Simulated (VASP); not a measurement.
```
Na2S
1.0
    0.00000     3.24509     3.24509
    3.24509     0.00000     3.24509
    3.24509     3.24509     0.00000
Na S
2 1
Direct
  0.25000   0.25000   0.25000
  0.75000   0.75000   0.75000
  0.00000   0.00000   0.00000
```

Level of theory: r2SCAN meta-GGA, VASP's PBE PAW potentials (set 64) (plane waves; VASP). Settings: 480 eV cut-off, 6×6×6 Γ-centred mesh, Gaussian smearing of 0.050 eV, potentials Na_pv S.

Stress in GPa, positive for a compressed cell; the cube axes lie along x, y and z, and the ions stay on their sites.

```tsv
strain	σxx	σyy	σzz
none	0.20	0.20	0.20
εxx = +0.5 %, εyy = +0.5 %, εzz = +0.5 %	-0.30	-0.30	-0.30
εyy = -1.0 %	0.39	0.81	0.39
```

### Question
Fit C11 and C12 to these rows, and predict the stress for εxx = +3.0 %, εyy = +3.0 %, εzz = +3.0 %.

### Answer
Least squares on Δσ_i = −C11 ε_i − C12 (ε_j + ε_k) over all components shown gives C11 = 61 GPa and C12 = 19 GPa, and so σxx, σyy, σzz = -2.79, -2.79, -2.79 GPa. The run gave -2.22, -2.22, -2.22 GPa; the difference holds the non-linear terms and numerical noise.

Left out are shears, moved atoms, failed runs and, from the fit, strains over 2.5 %.

The compound is Na2S in the antifluorite structure.
